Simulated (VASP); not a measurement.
These are PBE GGA, VASP's PBE PAW potentials (set 64) (plane waves; VASP) values and carry that method's errors.

The input files of a VASP run:

**INCAR**
```
SYSTEM = SiO2
PREC = Accurate
ENCUT = 400
EDIFF = 1E-6
NELM = 100
ALGO = Normal
LREAL = .FALSE.
LASPH = .TRUE.
ISMEAR = 0
SIGMA = 0.01
GGA = PE
LWAVE = .FALSE.
LCHARG = .FALSE.
ISIF = 2
```

POSCAR:
```
SiO2
1
    4.2699990000     0.0000000000     0.0000000000
    0.0000000000     4.2699990000     0.0000000000
    0.0000000000     0.0000000000     2.7169230000
Si O
2 4
Direct
  0.5000000000   0.5000000000   0.5000000000
  0.0000000000   0.0000000000   0.0000000000
  0.6931600000   0.6931600000   0.0000000000
  0.3068400000   0.3068400000   0.0000000000
  0.8068400000   0.1931600000   0.5000000000
  0.1931600000   0.8068400000   0.5000000000
```

File KPOINTS:
```
kpoints
0
G
 5 5 8
```

POTCAR, in this order: Si O (PBE.64 set). Program: vasp_std.

Output

File OSZICAR:
```
       N       E                     dE             d eps       ncg     rms          rms(c)
DAV:   1     0.135227016246E+03    0.13523E+03   -0.15527E+04  1216   0.123E+03
DAV:   2    -0.448898298927E+02   -0.18012E+03   -0.17432E+03  1600   0.285E+02
DAV:   3    -0.507306694611E+02   -0.58408E+01   -0.58229E+01  1436   0.564E+01
DAV:   4    -0.507763597906E+02   -0.45690E-01   -0.45640E-01  1420   0.561E+00
DAV:   5    -0.507769315855E+02   -0.57179E-03   -0.57173E-03  1380   0.586E-01    0.163E+01
DAV:   6    -0.463266072866E+02    0.44503E+01   -0.17691E+01  1328   0.289E+01    0.725E+00
DAV:   7    -0.463438380063E+02   -0.17231E-01   -0.45542E-01  1424   0.480E+00    0.284E+00
DAV:   8    -0.463564601973E+02   -0.12622E-01   -0.17780E-02  1352   0.132E+00    0.107E+00
DAV:   9    -0.463629573189E+02   -0.64971E-02   -0.82837E-03  1380   0.949E-01    0.269E-01
DAV:  10    -0.463632029443E+02   -0.24563E-03   -0.99171E-04  1400   0.252E-01    0.533E-02
DAV:  11    -0.463631500355E+02    0.52909E-04   -0.22915E-04  1388   0.112E-01    0.781E-03
DAV:  12    -0.463631517548E+02   -0.17193E-05   -0.12609E-05  1392   0.257E-02    0.564E-03
DAV:  13    -0.463631513942E+02    0.36063E-06   -0.24914E-06   852   0.121E-02
   1 F= -.46363151E+02 E0= -.46363151E+02  d E =-.728301E-35
```

### OUTCAR
```
------------------------ aborting loop because EDIFF is reached ----------------------------------------
  FORCE on cell =-STRESS in cart. coord.  units (eV):
  Direction    XX          YY          ZZ          XY          YZ          ZX
  --------------------------------------------------------------------------------------
  Total       -4.5949880     -4.5949880     -4.9731490      0.0000000      0.0000000      0.0000000
  in kB     -148.6148080   -148.6148080   -160.8455968      0.0000000      0.0000000      0.0000000
  external PRESSURE =    -152.6917376 kB  Pullay stress =       0.0000000 kB
  volume of cell :       49.54
      direct lattice vectors                 reciprocal lattice vectors
     4.269999000  0.000000000  0.000000000     0.234192092  0.000000000  0.000000000
     0.000000000  4.269999000  0.000000000     0.000000000  0.234192092  0.000000000
     0.000000000  0.000000000  2.716923000     0.000000000  0.000000000  0.368063431
 POSITION                                       TOTAL-FORCE (eV/Angst)
 -----------------------------------------------------------------------------------
      2.13500      2.13500      1.35846         0.000000      0.000000      0.000000
      0.00000      0.00000      0.00000         0.000000      0.000000      0.000000
      2.95979      2.95979      0.00000        -0.135796     -0.135796      0.000000
      1.31021      1.31021      0.00000         0.135796      0.135796      0.000000
      3.44521      0.82479      1.35846         0.135796     -0.135796      0.000000
      0.82479      3.44521      1.35846        -0.135796      0.135796      0.000000
 -----------------------------------------------------------------------------------
    total drift:                                0.000000      0.000000      0.000000
  FREE ENERGIE OF THE ION-ELECTRON SYSTEM (eV)
  ---------------------------------------------------
  free  energy   TOTEN  =       -46.3631513942 eV

  energy  without entropy=      -46.3631513942  energy(sigma->0) =      -46.36315139
```
(Selected blocks of OUTCAR.)

At this cut-off the stress carries a Pulay error, which pulls relaxed volumes low.

The structure is stishovite (rutile type), from a computed database's entry with the cell scaled; the large negative pressure comes partly from this stretched cell. How the phase stands against others isn't given here. The cell was not relaxed at this level. The run is one of a series of settings (AEXX removed, HFRCUT removed, ISYM removed, LHFCALC removed, PRECFOCK removed against the base run), some of them coarse on purpose.
